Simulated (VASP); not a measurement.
OSZICAR of a VASP run on BN:

### OSZICAR
```
       N       E                     dE             d eps       ncg     rms          rms(c)
DAV:   1    -0.206231758957E+03   -0.20623E+03   -0.94048E-06  2854   0.179E-02    0.385E-03
DAV:   2    -0.206231758773E+03    0.18435E-06   -0.96064E-07  1814   0.576E-03    0.201E-03
DAV:   3    -0.206231758725E+03    0.48156E-07   -0.63630E-07  1792   0.433E-03    0.801E-04
DAV:   4    -0.206231758733E+03   -0.78890E-08   -0.17107E-07  1720   0.243E-03
   1 F= -.20623176E+03 E0= -.20623176E+03  d E =-.161329E-14
```

Which electronic solver shows in the log?

It is blocked Davidson (ALGO = Normal, or the opening steps of other solvers). The INCAR had ALGO = Normal.

Can the final energy be trusted as converged?

Self-consistency was reached. It stopped with EDIFF = 1E-6, NELM = 100 (PBE GGA, plane waves, VASP's PBE PAW potentials (set 64)).

The cell is a thin slab with vacuum, built from BN (zinc blende): (110) face.
